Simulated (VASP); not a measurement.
A cell of K₂S (antifluorite) near equilibrium:

```xyz
3
Lattice="0.0000 3.7297 3.7297 3.7297 0.0000 3.7297 3.7297 3.7297 0.0000" Properties=species:S:1:pos:R:3 pbc="T T T"
K      1.8649     1.8649     1.8649
K      5.5946     5.5946     5.5946
S      3.7297     3.7297     0.0000
```

Method: PBE GGA, VASP's PBE PAW potentials (set 64) (plane waves; VASP).

| run | ΔE (meV/atom) | σxx | σyy | σzz | largest shear component, with its sign (GPa) | gap (eV) |
|---|---|---|---|---|---|---|
| as it is | 0.0 | 0.05 | 0.05 | 0.05 | 0.00 | 2.32 |
| after one change | 0.8 | 0.06 | 0.06 | 0.06 | -0.25 | 2.30 |
Stress is in GPa, positive when the cell is compressed; gaps are those on the k-mesh, and 0.00 means metallic.

Question: What was changed between the two runs?
(A) uniaxial strain of -4.0 % along x
(B) uniaxial strain of +4.0 % along y
(C) shear strain γ_yz = +3.0 % with the ions relaxed

Answer: C, shear strain γ_yz = +3.0 % with the ions relaxed

The compound is K2S in the antifluorite structure.
